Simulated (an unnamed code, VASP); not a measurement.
# Al (Al(100)): VASP beside the unnamed code

Aim: how closely do two programs agree when they are given the same cell, functional and k mesh?

Program: the unnamed code. Level of theory: plane waves, with VASP 6.6.1 beside it; single point at PBEsol. Results are calculated unless marked as measured.

## (1) The structure

The cell holds 16 atoms: 16 Al. Cell: a = 5.679 Å, b = 5.679 Å, c = 21.023 Å, α = 90.0°, β = 90.0°, γ = 90.0°. It derives from Al. As first built, before any earlier steps moved the atoms: 4 layers of fcc Al, cut at this functional's lattice. Vacuum lies along c.

## (2) the unnamed code: single point, PBEsol

The unnamed code runs on its default PAW (the set named soft_2) files.

With cell and atoms fixed, the geometry can't cause a difference; cores, projectors, grids and the points listed under the comparison can.

Input file input.yaml:

```yaml
crystal:
  lattice:
    - [5.6788409876, 0.0, 0.0]
    - [0.0, 5.6788409876, 0.0]
    - [0.0, 0.0, 21.0233204574]
  atoms:
    - { symbol: Al, position: [0.25, 0.25, 0.35674669] }
    - { symbol: Al, position: [0.75, 0.25, 0.35674669] }
    - { symbol: Al, position: [0.25, 0.75, 0.35674669] }
    - { symbol: Al, position: [0.75, 0.75, 0.35674669] }
    - { symbol: Al, position: [0.0, 0.0, 0.4522489] }
    - { symbol: Al, position: [0.5, 0.0, 0.4522489] }
    - { symbol: Al, position: [0.0, 0.5, 0.4522489] }
    - { symbol: Al, position: [0.5, 0.5, 0.4522489] }
    - { symbol: Al, position: [0.25, 0.25, 0.5438140168] }
    - { symbol: Al, position: [0.75, 0.25, 0.5438140168] }
    - { symbol: Al, position: [0.25, 0.75, 0.5438140168] }
    - { symbol: Al, position: [0.75, 0.75, 0.5438140168] }
    - { symbol: Al, position: [0.0, 0.0, 0.6413773802] }
    - { symbol: Al, position: [0.5, 0.0, 0.6413773802] }
    - { symbol: Al, position: [0.0, 0.5, 0.6413773802] }
    - { symbol: Al, position: [0.5, 0.5, 0.6413773802] }
hamiltonian:
  xc: pbesol
  pseudopotentials: { kind: paw }
kpoints:
  mp_grid: { grid: [4, 4, 1] }
scf:
  occupations: { method: methfessel_paxton, width: 0.15 }
  n_extra_bands: 8
efield:
  axis: 3
  dipole_correction: true
  ramp_width: 0.04
output:
  forces: true
  eigenvalues: true
  write_density: true
  write_potential: true
  elf: true
  volumetric_format: npy
```

Run with:

```bash
$ dft run input.yaml --threads 4 --pin off --max-ram 9216MiB --backend cpu --events-out ev --progress --plain --runs-dir out
```

Numbers of over 12 decimals in the logs are rounded to 6 here.

Log:

```text
scf.n_extra_bands = 8 over 24 filled bands (N_el = 48.0): the run solves 32 bands
Engine: dft, aarch64-unknown-linux-gnu
Pseudopotentials: kind: paw
Pseudopotential: Al, paw, valence charge 3, recommended cutoff 420 eV (normal), Al.paw
Functional definition: PBEsol
  exchange = pbesol_x
  correlation = pbesol_c
Crystal: 16 atoms, lattice volume = 677.986 Å³
Basis set: ecut = 420 eV, 13227 PW (Γ), exchange–correlation on 80×80×288 points (8 copies of the dense FFT grid, shifted against one another)
Bands: 32, of which v1, the nominal top of the filled ones, is band 24 counted from 1 (23 counted from 0)
Symmetry: 32 space group operations
Space group: P4mm (ITA 99), of the structure as read, at distance tolerance 8.8e-5 Å
k-points: 6 of 16
Non-local potential: Al, projectors of the file, l = 0: 2, l = 1: 2, l = 2: 1
PAW form: soft (Blöchl's): semilocal exchange-correlation on the pseudo side does not see the compensation charge
PAW frozen core: Al, regenerated for the run's functional, and the local potential with it (the file was generated under x = pbe(κ = 0.804, μ = 0.219515), c = pbe(β = 0.066725))
PAW one-centre angular grid: Al, 110 points (default); XC on 64 Gauss nodes
Initial density: superposition of atomic densities (neutral atoms: chi_scale 0, normalization atom), corrected by the library's trained network
Initial wavefunctions: pseudopotential atomic-orbital guess
Functional: x = pbesol(κ = 0.804, μ = 0.123457), c = pbesol(β = 0.046)
SCF iter   1: F=—  HF=-8388.313685 eV  |F-HF|=—  |Δ(HF+E_count)|=         —  Δρ=2.56e-3  dr2=4.14e-1  ethr=1.77e-3  p=-0.001 e·Å  D=-1.71e-4 V/Å  ΔV_dip=0.00 eV  dr2_dipole=1.08e-3  V_vac-E_F(+/−)=4.21/4.20 eV  ⟨swp⟩=8.3  Hψ=1184  notcnv=0
efield: sawtooth ramp at fractional position 0.9791 (placed from the atoms, in the widest stretch of the axis that holds none; the zero of the levels goes with the place), width 0.0400; the density the first Hamiltonian is built on has a dipole p = -0.001 e·Å; the dipole correction subtracts the counter field D = -1.71e-4 V/Å, which shifts the + side's vacuum level by +0.00 eV against the − side's; the planar-averaged density in the ramp window peaks in size at 4.1e-5 e/Å³
preconditioner: auto → LDOS  [insulator: Δε(μ)=0.185 eV  Ē_g=5.210 eV  σ=0.150 eV  W_gap=0.77  n_scr=66 (ndim 8)  ℏωp=9.9 eV  f_vac=0.482  D(μ)=4.23/eV (n_scr^D=6)  ε∞_Penn≈4.6  β→1.0]
SCF iter   2: F=—  HF=-8388.275048 eV  |F-HF|=—  |Δ(HF+E_count)|=   3.86e-2  S|Δr|=    0.00e0  Δρ=1.28e-3  dr2=9.23e-2  ethr=8.63e-4  p=0.003 e·Å  D=6.94e-4 V/Å  ΔV_dip=-0.01 eV  dr2_dipole=5.66e-4  V_vac-E_F(+/−)=4.15/4.17 eV  ⟨swp⟩=2.5  Hψ=322  notcnv=0  defer=2
SCF iter   3: F=—  HF=-8388.263324 eV  |F-HF|=—  |Δ(HF+E_count)|=   1.17e-2  S|Δr|=    0.00e0  Δρ=1.57e-4  dr2=1.96e-4  ethr=1.92e-4  p=0.002 e·Å  D=5.57e-4 V/Å  ΔV_dip=-0.01 eV  dr2_dipole=2.10e-6  V_vac-E_F(+/−)=4.20/4.21 eV  ⟨swp⟩=2.0  Hψ=236  notcnv=0  defer=2
SCF iter   4: F=—  HF=-8388.264014 eV  |F-HF|=—  |Δ(HF+E_count)|=   6.90e-4  S|Δr|=    0.00e0  Δρ=5.42e-5  dr2=1.76e-4  ethr=4.07e-7  p=0.002 e·Å  D=6.06e-4 V/Å  ΔV_dip=-0.01 eV  dr2_dipole=6.70e-6  V_vac-E_F(+/−)=4.21/4.22 eV  ⟨swp⟩=3.2  Hψ=473  notcnv=0  defer=2
SCF iter   5: F=—  HF=-8388.264004 eV  |F-HF|=—  |Δ(HF+E_count)|=   1.01e-5  S|Δr|=    0.00e0  Δρ=1.52e-5  dr2=1.33e-5  ethr=3.67e-7  p=0.002 e·Å  D=6.05e-4 V/Å  ΔV_dip=-0.01 eV  dr2_dipole=1.53e-6  V_vac-E_F(+/−)=4.21/4.22 eV  ⟨swp⟩=2.3  Hψ=268  notcnv=0  defer=2
SCF iter   6: F=—  HF=-8388.264151 eV  |F-HF|=—  |Δ(HF+E_count)|=   1.48e-4  S|Δr|=    0.00e0  Δρ=7.74e-6  dr2=4.30e-6  ethr=2.77e-8  p=0.002 e·Å  D=5.86e-4 V/Å  ΔV_dip=-0.01 eV  dr2_dipole=5.01e-7  V_vac-E_F(+/−)=4.20/4.22 eV  ⟨swp⟩=2.2  Hψ=300  notcnv=0
SCF iter   7: F=—  HF=-8388.264151 eV  |F-HF|=—  |Δ(HF+E_count)|=   6.23e-8  S|Δr|=    0.00e0  Δρ=2.46e-6  dr2=3.17e-7  ethr=8.96e-9  p=0.002 e·Å  D=5.89e-4 V/Å  ΔV_dip=-0.01 eV  dr2_dipole=2.08e-8  V_vac-E_F(+/−)=4.20/4.22 eV  ⟨swp⟩=2.3  Hψ=278  notcnv=0
SCF iter   8: F=-8388.264151 eV  HF=-8388.264151 eV  |F-HF|=4.47e-9  |Δ(HF+E_count)|=   1.47e-8  S|Δr|=    0.00e0  Δρ=4.08e-7  dr2=6.20e-9  ethr=2.08e-10  p=0.002 e·Å  D=5.89e-4 V/Å  ΔV_dip=-0.01 eV  dr2_dipole=5.50e-10  V_vac-E_F(+/−)=4.20/4.22 eV  ⟨swp⟩=16.3  Hψ=1761  notcnv=0
SCF 1 converged in 8 iterations: F = -8388.264151 eV  dr2 = 6.20e-9
  greatest PAW one-centre occupation: 0.480 electrons in one spin orbital (limit 2), on the Al atom at site 15 (counted from 0), in its partial waves of l = 0
WARN: The output density's exchange-correlation potential varies sharply where the density is thin. Do not read a vacuum level from v_tot or v_xc, or from such a field of the output density. On a cell that repeats whose density bears no net charge and no dipole along the vacuum's axis use v_es (v_loc + v_h of the components); under efield.dipole_correction with no amplitude use v_es + v_field, which holds any externa [...]
SCF converged after 8 iterations
Stability not checked: this state was not tested for a lower state beside it, because cold or Methfessel-Paxton smearing, or corrected tetrahedra, fill the levels in a way that the test cannot read (fill_not_monotonic; see scf.lower_state_search)
Free energy (F): -8388.264151 eV
Harris-Foulkes:  -8388.264151 eV  (|F-HF|=4.47e-9)
Internal energy: -8388.252896 eV  (E = F + TS)
E sigma→0 (E₀):  -8388.261337 eV
Entropy (-TS):   -0.011255 eV (-0.703 meV/atom)
Fermi energy:    0.557628 eV
Step filling:    the computed levels leave a gap of 0.0000 eV = 0.0 smearing widths at the electron count; against every level under it full and every level over it empty, smearing changes F+E_penalty+E_count by -2.321 meV and its σ→0 estimate by +0.493 meV
Dipole field:    D = 0.000572 V/Å  (p = 0.002143 e·Å, saw-weighted, corrected)
Work function:   Φ+ = 4.2048 eV   Φ− = 4.2169 eV
Levels:          The Fermi level and band energies are counted from a zero that moves with the ramp; work functions are not
--- Per-component energies (eV) ---
  E_band       = -172.637034
  E_kinetic    = 350.954597
  E_local      = -8575.086087  (includes V_loc(G=0)·N_el)
  E_nonlocal   = 169.117922
  E_hartree    = 4196.929354
  E_xc         = -620.746793
  E_vxc        = -453.683636  (∫ρ·V_xc dr)
  E_paw        = -7275.206831  (= ΣΔE_a)
  E_vpaw       = -57.799388  (= ΣTr[D̂ρ^β])
  E_aug_tail   = -0.000039  (compensation charges beyond the density's cutoff)
  E_efield     = 0.000001  (sawtooth field / dipole correction)
  E_vefield    = 0.000299  (∫n·V_field dr)
  E_ewald      = 3365.478756
  E_core_change = 0.306224  (= ΣΔE_core)
  E_smearing   = -0.011255  (= −TS)
  E_closure    = 0.000000  (closes the sum)
  Σ components = -8388.264151   (vs F -8388.264151, Δ=0.00e0)
--- Forces (eV/Å), atoms counted from 1 ---
  atom   1  Al    -0.00000000    -0.00000000    -0.09156062
  atom   2  Al     0.00000000     0.00000000    -0.09156062
  atom   3  Al    -0.00000000    -0.00000000    -0.09156062
  atom   4  Al     0.00000000     0.00000000    -0.09156062
  atom   5  Al     0.00000000     0.00000000     0.08109282
  atom   6  Al     0.00000000     0.00000000     0.08109282
  atom   7  Al     0.00000000     0.00000000     0.08109282
  atom   8  Al     0.00000000     0.00000000     0.08109282
  atom   9  Al     0.00000000    -0.00000000     0.00556002
  atom  10  Al     0.00000000     0.00000000     0.00556002
  atom  11  Al     0.00000000     0.00000000     0.00556002
  atom  12  Al     0.00000000    -0.00000000     0.00556002
  atom  13  Al     0.00000000    -0.00000000     0.00490936
  atom  14  Al    -0.00000000    -0.00000000     0.00490936
  atom  15  Al     0.00000000     0.00000000     0.00490936
  atom  16  Al    -0.00000000     0.00000000     0.00490936
  max |Σ_I F_I| component: 6.34e-6 eV/Å
--- Band table (eV; the first three rows and the last of 6) ---
  k-point 0: bands = [... 20 lower, -0.6577, -0.6469, -0.6469, 0.5863, 0.5863, 0.5994, 0.5994, 0.8503, ... 4 higher]
  k-point 1: bands = [... 20 lower, -1.2016, 0.0781, 0.0902, 0.2100, 0.8502, 0.8634, 0.8913, 1.1623, ... 4 higher]
  k-point 2: bands = [... 20 lower, -0.4173, -0.4173, -0.3772, -0.3772, 1.0632, 1.0632, 1.6255, 1.6255, ... 4 higher]
  k-point 5: bands = [... 20 lower, 0.6382, 0.6382, 0.6382, 0.6382, 1.4495, 1.4495, 1.4495, 1.4495, ... 4 higher]
```

It took 4 s on 4 threads of Arm Neoverse V1, shared host; peak memory 0.8 GiB; 15 s of CPU time.

[end of part 1 of 2]

[Lines on the potential files, build, host, timing and source positions are cut from VASP's logs without a mark.]

[Logs are printed without paths, hosts, clocks, repeated set-up lines and the standing remarks that a program may print on its own settings, such as how far it seeks lower states.]

[Hosts, paths, dates, database ids (printed as entryN), source tags and the programs' standing remarks are cut or masked in the printed files.]
